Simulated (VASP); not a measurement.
Write the native input for VASP 6.6.1 that does the following.

* Task: single point
* Functional: PBE
* Potentials or basis: VASP PAW PBE potentials, release 64 (Ba_sv, B)
* Cutoff: 520 eV
* k mesh: 16 × 16 × 16
* Occupations: gaussian, width 0.1 eV
* Spin: no spin polarisation
* Dipole correction: no
* Further INCAR settings: ALGO = Fast; EDIFF = 1e-06; NBANDS = 18

The structure of BaB3 lies in POSCAR:

```
BaB3
1.0
   -2.2194364612      2.2194364612      3.1389146148
    2.2194364612     -2.2194364612      3.1389146148
    2.2194364612      2.2194364612     -3.1389146148
Ba B
1 3
Direct
    0.0000000000      0.0000000000      0.0000000000
    0.5000000000      0.5000000000      0.0000000000
    0.7500000000      0.2500000000      0.5000000000
    0.2500000000      0.7500000000      0.5000000000
```

The cell was built by a generator and needn't be a form met in nature.

The cell isn't the ideal one: species swapped into the Mg3In type (I4/mmm, No. 139).

One way to write it, as run:

INCAR

```
SYSTEM = BaB3
ALGO = Fast
EDIFF = 1E-6
ENCUT = 520
GGA = PE
ISIF = 2
ISMEAR = 0
LASPH = .True.
LCHARG = .False.
LREAL = .False.
LWAVE = .False.
NBANDS = 18
NELM = 100
PREC = Accurate
SIGMA = 0.1
```

KPOINTS

```
k-points
0
Gamma
  16 16 16
  0 0 0
```

Potentials or basis: VASP PAW PBE potentials, release 64 (Ba_sv, B).

Command:

```console
$ cat potpaw_PBE.64/Ba_sv/POTCAR potpaw_PBE.64/B/POTCAR > POTCAR
$ mpirun -np 1 vasp_std > vasp.out
```

It gave:

```json
{"Pressure": "2.2 GPa", "Band gap on the k mesh": "none (metal or under the smearing width)"}
```

Wall time 3.9 min on 1 thread of Intel(R) Xeon(R) Platinum 8488C (Sapphire Rapids) (shared host), peak memory 0.49 GiB.
